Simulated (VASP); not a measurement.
Data:

```
CELL_PARAMETERS angstrom
      0.00000     2.83247     2.83247
      2.83247     0.00000     2.83247
      2.83247     2.83247     0.00000
ATOMIC_POSITIONS crystal
  Ge 0.00000 0.00000 0.00000
  Ge 0.25000 0.25000 0.25000
```

All values below come from r2SCAN meta-GGA, VASP's PBE PAW potentials (set 64) (plane waves; VASP). Settings: 480 eV cut-off, 10×10×10 Γ-centred mesh, Gaussian smearing of 0.050 eV, potentials Ge_d.

Each row applies one change to this cell, which was relaxed at other settings and keeps the small stress of the first row; at a fixed cut-off the stress holds a Pulay part, so it need not integrate to ΔE exactly. Stress is in GPa, positive when the cell is compressed; gaps are those on the k-mesh, and 0.00 means metallic.

```
change                                            ΔE (meV/atom)   σxx   σyy   σzz  largest shear component, with its sign (GPa)  largest force (eV/Å)  gap (eV)
------------------------------------------------  -------------  ----  ----  ----  --------------------------------------------  --------------------  --------
none                                                        0.0  0.25  0.25  0.25                                          0.00                 0.000      0.37
shear strain γ_xy = +0.5 % with the ions relaxed            0.1  0.25  0.25  0.25                                         -0.33                 0.001      0.34
shear strain γ_xy = -0.5 % with the ions relaxed            0.1  0.25  0.25  0.25                                          0.33                 0.001      0.34
shear strain γ_xy = +1.0 % with the ions relaxed            0.5  0.25  0.25  0.24                                         -0.66                 0.000      0.32
shear strain γ_xy = -3.0 % with the ions relaxed            [?]   [?]   [?]   [?]                                           [?]                   [?]       [?]
```

Some entries are withheld; supply them.

- shear strain γ_xy = -3.0 % with the ions relaxed, ΔE (meV/atom): 4.3
- shear strain γ_xy = -3.0 % with the ions relaxed, σxx: 0.34
- shear strain γ_xy = -3.0 % with the ions relaxed, σyy: 0.34
- shear strain γ_xy = -3.0 % with the ions relaxed, σzz: 0.25
- shear strain γ_xy = -3.0 % with the ions relaxed, largest shear component, with its sign (GPa): 2.02
- shear strain γ_xy = -3.0 % with the ions relaxed, largest force (eV/Å): 0.001
- shear strain γ_xy = -3.0 % with the ions relaxed, gap (eV): 0.13

Failed runs are left out, and for metals the shear rows, which the mesh's noise covers.

The compound is Ge in the diamond structure.
